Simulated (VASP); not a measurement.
VASP runs on HfRh (space group Pm-3m) share one base input (PBEsol GGA, plane waves, VASP's PBE PAW potentials (set 64)) and change the settings named in each case.

File KPOINTS:
```
Automatic mesh
0
Gamma
10 10 10
0 0 0
```

INCAR:
```
SYSTEM=HfRh
PREC=Accurate; ENCUT=300; LREAL=F
LASPH=T
EDIFF=1E-6; NELM=100; ALGO=Normal
LMAXMIX=6
ISMEAR=0; SIGMA=0.136
GGA=PS
ISIF=2
LWAVE=F; LCHARG=F
```

File POSCAR:
```
HfRh
1
    3.2786160000     0.0000000000     0.0000000000
    0.0000000000     3.2786160000     0.0000000000
    0.0000000000     0.0000000000     3.2786160000
Hf Rh
1 1
Direct
  0.0000000000   0.0000000000   0.0000000000
  0.5000000000   0.5000000000   0.5000000000
```

POTCAR, in this order: Hf_pv Rh_pv (PBE.64 set). Program: vasp_std.

```json
[
 {"change": "base run", "E(σ→0) (eV/atom)": "-10.1454", "pressure (GPa)": "-8.85", "−TS (eV)": "-0.0181"},
 {"change": "GGA removed, POTCAR Hf_pv Rh_pv (LDA.64 set)", "E(σ→0) (eV/atom)": "-10.4887", "pressure (GPa)": "?", "−TS (eV)": "?"},
 {"change": "GGA_COMPAT = .FALSE., LNONCOLLINEAR = .TRUE., LSORBIT = .TRUE., MAGMOM = 0.0 0.0 0.0 0.0 0.0 0.0, program vasp_ncl", "E(σ→0) (eV/atom)": "-10.5641", "pressure (GPa)": "?", "−TS (eV)": "?"},
 {"change": "KPOINTS 3×3×3 Γ-centred mesh", "E(σ→0) (eV/atom)": "-10.1439", "pressure (GPa)": "-11.41", "−TS (eV)": "-0.0656"}
]
```

Fill in the missing entries.

- GGA_COMPAT = .FALSE., LNONCOLLINEAR = .TRUE., LSORBIT = .TRUE., MAGMOM = 0.0 0.0 0.0 0.0 0.0 0.0, program vasp_ncl, pressure (GPa): -8.89
- GGA_COMPAT = .FALSE., LNONCOLLINEAR = .TRUE., LSORBIT = .TRUE., MAGMOM = 0.0 0.0 0.0 0.0 0.0 0.0, program vasp_ncl, −TS (eV): -0.0182
- GGA removed, POTCAR Hf_pv Rh_pv (LDA.64 set), pressure (GPa): -13.00
- GGA removed, POTCAR Hf_pv Rh_pv (LDA.64 set), −TS (eV): -0.0180

Energies of different potentials or functionals have different zeros.  Unless said otherwise, spin-orbit coupling is left out, though it shifts the bands of the heavy elements here. At 300 eV the pressure can carry a Pulay error.

Left out are runs that ran out of time, are held back, or changed the cell or the kind of run, fixed moments of cells without a moment, rows past the twelfth, gaps on odd meshes, pressures of charged cells and columns that move by less than the noise.

The structure comes from a computed database's HfRh entry; how it stands against other phases isn't given here. The cell was not relaxed at this level, its lattice was scaled by up to 2.5 %.
